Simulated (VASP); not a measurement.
Here is the system:

```xyz
2
Lattice="0.0000 2.6657 2.6657 2.6657 0.0000 2.6657 2.6657 2.6657 0.0000" Properties=species:S:1:pos:R:3 pbc="T T T"
Ge     0.0000     0.0000     0.0000
Ge     1.3328     1.3328     1.3328
```

All values below come from PBEsol GGA, VASP's PBE PAW potentials (set 64) (plane waves; VASP). Numerical set-up: 500 eV cut-off, 9×9×9 Γ-centred mesh, Gaussian smearing of 0.050 eV, potentials Ge_d.

Task: The ions, cell shape and volume at an external pressure of 20.0 GPa are relaxed. Predict the relaxed structure.

Result: 
```xyz
2
Lattice="0.0000 2.6629 2.6629 2.6629 0.0000 2.6629 2.6629 2.6629 0.0000" Properties=species:S:1:pos:R:3 pbc="T T T"
Ge     0.0000     0.0000     0.0000
Ge     1.3314     1.3314     1.3314
```
Space group Fd-3m (227), at a tolerance of 0.03 Å.

The compound is Ge in the diamond structure. The starting cell is already compressed, to about 19.5 GPa, so the small change in volume isn't the compression from zero pressure. This run relaxes it under an external pressure of 20 GPa, where diamond-type Ge is only metastable: the stable phase there has the β-tin structure. Symmetry was kept, so distortions that lower it aren't found.
